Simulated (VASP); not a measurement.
An input for the unnamed code (written as the equivalent of a VASP run, and not itself run):

Unnamed-code input:
```yaml
crystal:
  lattice:
    - [-0.0552527, 2.7626332, 2.7626332]
    - [2.7073805, 0.0000000, 2.7073805]
    - [2.7626332, 2.7626332, -0.0552527]
  atoms:
    - { symbol: Ca, position: [0.0000000, 0.0000000, 0.0000000] }
kpoints:
  mp_grid: { grid: [10, 10, 10] }
hamiltonian:
  xc: pbe
  pseudopotentials: { kind: paw }
scf:
  occupations: { method: methfessel_paxton, width: 0.1 }
  max_iter: 100
output: { forces: true, stress: true, eigenvalues: true }
```

### Question
Translate this input to VASP (INCAR, KPOINTS, POSCAR, choice of POTCAR).

### Answer
One answer among several that fit: 
**INCAR**
```
# general
SYSTEM = Ca
PREC   = Accurate
ENCUT  = 480
LREAL  = .FALSE.
LASPH  = .TRUE.

# electronic loop
EDIFF  = 1E-7
NELM   = 100
ALGO   = Normal

# smearing
ISMEAR = 1
SIGMA  = 0.1

# functional
GGA    = PE

# ions
ISIF   = 2

# output
LWAVE  = .FALSE.
LCHARG = .FALSE.
```

KPOINTS:
```
Automatic mesh
0
Gamma
10 10 10
0 0 0
```

File POSCAR:
```
Ca
1
   -0.0552526633     2.7626331668     2.7626331668
    2.7073805035     0.0000000000     2.7073805035
    2.7626331668     2.7626331668    -0.0552526633
Ca
1
Direct
  0.0000000000   0.0000000000   0.0000000000
```

POTCAR, in this order: Ca_sv (PBE.64 set). Program: vasp_std.

The two are equivalent in intent, not identical: each code has its own PAW files, so the cut-off isn't converted (ENCUT is set for VASP's; basis.ecutwfc is left out, and the unnamed code then takes the one that its files recommend); the unnamed code stops its SCF on the density residual and VASP on the energy change (EDIFF).

The compound is Ca in the fcc structure. This cell was strained or had an atom moved on purpose.
